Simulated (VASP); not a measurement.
Calculation: LDA (Ceperley-Alder, Perdew-Zunger), VASP's LDA PAW potentials (set 64) (plane waves; VASP 6.6.1).

A VASP calculation is set up with these files.

INCAR:
```
ALGO = Normal
EDIFF = 1E-7
ENCUT = 520
ISIF = 2
ISMEAR = -5
LASPH = .True.
LCHARG = .True.
LEFG = .True.
LMAXMIX = 6
LORBIT = 11
LREAL = .False.
LWAVE = .False.
NEDOS = 601
NELM = 100
PREC = Accurate
SYSTEM = IrO2
```

### POSCAR
```
IrO2
1
    4.4524610214     0.0000000000     0.0000000000
    0.0000000000     4.4524610214     0.0000000000
    0.0000000000     0.0000000000     3.1477611500
Ir O
2 4
Direct
  0.0000000000   0.0000000000   0.0000000000
  0.5000000000   0.5000000000   0.5000000000
  0.3089411369   0.3089411369   0.0000000000
  0.8089411369   0.1910588631   0.5000000000
  0.1910588631   0.8089411369   0.5000000000
  0.6910588631   0.6910588631   0.0000000000
```

KPOINTS:
```
K-points
0
G
8 8 11
0 0 0
```

POTCAR, in this order: Ir O (LDA.64 set). Program: vasp_std.

Output of the run:

File OUTCAR:
```
 ion  position               nearest neighbor table
   1  0.000  0.000  0.000-   3 1.95   6 1.95   5 1.98   4 1.98   4 1.98   5 1.98
   2  0.500  0.500  0.500-   4 1.95   5 1.95   3 1.98   6 1.98   3 1.98   6 1.98
   3  0.309  0.309  0.000-   1 1.95   2 1.98   2 1.98
   4  0.809  0.191  0.500-   2 1.95   1 1.98   1 1.98
   5  0.191  0.809  0.500-   2 1.95   1 1.98   1 1.98
   6  0.691  0.691  0.000-   1 1.95   2 1.98   2 1.98
  LATTYP: Found a simple tetragonal cell.
 ALAT       =     4.4524610214
 C/A-ratio  =     0.7069710739
 Subroutine PRICEL returns:
 Original cell was already a primitive cell.
 Subroutine GETGRP returns: Found 16 space group operations
The static configuration has the point symmetry D_2h.
 The point group associated with its full space group is D_4h.
The dynamic configuration has the point symmetry D_2h.
 Subroutine INISYM returns: Found 16 space group operations
 Subroutine IBZKPT returns following result:
 Found     90 irreducible k-points:

 Following reciprocal coordinates:
            Coordinates               Weight
  0.000000  0.000000  0.000000      1.000000
  0.125000  0.000000  0.000000      4.000000
  0.250000  0.000000  0.000000      4.000000
...
```

**OSZICAR**
```
       N       E                     dE             d eps       ncg     rms          rms(c)
DAV:   1     0.489042434470E+03    0.48904E+03   -0.21379E+04  4500   0.168E+03
DAV:   2     0.807824048497E+01   -0.48096E+03   -0.47171E+03  4580   0.490E+02
DAV:   3    -0.540269850525E+02   -0.62105E+02   -0.60661E+02  6821   0.169E+02
DAV:   4    -0.564972596284E+02   -0.24703E+01   -0.24488E+01  5488   0.333E+01
DAV:   5    -0.565749322993E+02   -0.77673E-01   -0.77371E-01  6134   0.598E+00    0.541E+01
DAV:   6    -0.496502125821E+02    0.69247E+01   -0.48136E+01  6789   0.634E+01    0.235E+01
DAV:   7    -0.489847799413E+02    0.66543E+00   -0.59800E+00  6833   0.295E+01    0.157E+01
DAV:   8    -0.488159172711E+02    0.16886E+00   -0.55923E-01  7232   0.872E+00    0.775E-01
DAV:   9    -0.488129452357E+02    0.29720E-02   -0.32506E-02  5425   0.130E+00    0.399E-01
DAV:  10    -0.488115495446E+02    0.13957E-02   -0.55362E-03  6319   0.918E-01    0.127E-01
DAV:  11    -0.488114568344E+02    0.92710E-04   -0.94879E-04  6485   0.256E-01    0.390E-02
DAV:  12    -0.488114379010E+02    0.18933E-04   -0.76836E-05  7067   0.109E-01    0.108E-02
DAV:  13    -0.488114379854E+02   -0.84359E-07   -0.61680E-06  5305   0.189E-02    0.318E-03
DAV:  14    -0.488114380377E+02   -0.52382E-07   -0.16101E-07  4290   0.551E-03
   1 F= -.48811438E+02 E0= -.48811438E+02  d E =0.000000E+00
```

File OUTCAR:
```
------------------------ aborting loop because EDIFF is reached ----------------------------------------
  FORCE on cell =-STRESS in cart. coord.  units (eV):
  Direction    XX          YY          ZZ          XY          YZ          ZX
  --------------------------------------------------------------------------------------
  Total       -0.0603647     -0.0603647      0.0069846      0.0000000      0.0000000      0.0000000
  in kB       -1.5498571     -1.5498571      0.1793289      0.0000000      0.0000000      0.0000000
  external PRESSURE =      -0.9734618 kB  Pullay stress =       0.0000000 kB
  volume of cell :       62.40
      direct lattice vectors                 reciprocal lattice vectors
     4.452461021  0.000000000  0.000000000     0.224594891  0.000000000  0.000000000
     0.000000000  4.452461021  0.000000000     0.000000000  0.224594891  0.000000000
     0.000000000  0.000000000  3.147761150     0.000000000  0.000000000  0.317686112
  FREE ENERGIE OF THE ION-ELECTRON SYSTEM (eV)
  ---------------------------------------------------
  free  energy   TOTEN  =       -48.8114380377 eV

  energy  without entropy=      -48.8114380377  energy(sigma->0) =      -48.81143804

 total charge

# of ion       s       p       d       tot
------------------------------------------
    1        0.647   0.877   6.941   8.465
    2        0.647   0.877   6.941   8.465
    3        1.541   3.457   0.000   4.999
    4        1.541   3.457   0.000   4.999
    5        1.541   3.457   0.000   4.999
    6        1.541   3.457   0.000   4.999
--------------------------------------------------
tot          7.459  15.585  13.881  36.925

 Electric field gradients after diagonalization (V/A^2)
 (convention: |V_zz| > |V_xx| > |V_yy|)
----------------------------------------------------------------------
 ion       V_xx      V_yy      V_zz     asymmetry (V_yy - V_xx)/ V_zz
----------------------------------------------------------------------
   1    -202.316   -32.887   235.203       0.720
   2    -202.316   -32.887   235.203       0.720
   3      53.102    40.435   -93.537       0.135
   4      53.102    40.435   -93.537       0.135
   5      53.102    40.435   -93.537       0.135
   6      53.102    40.435   -93.537       0.135
```
(Selected blocks of OUTCAR.)

For a metal the tetrahedron method with Blöchl corrections gives inexact stress and forces.

The compound is IrO2 in the rutile structure. It was relaxed first.
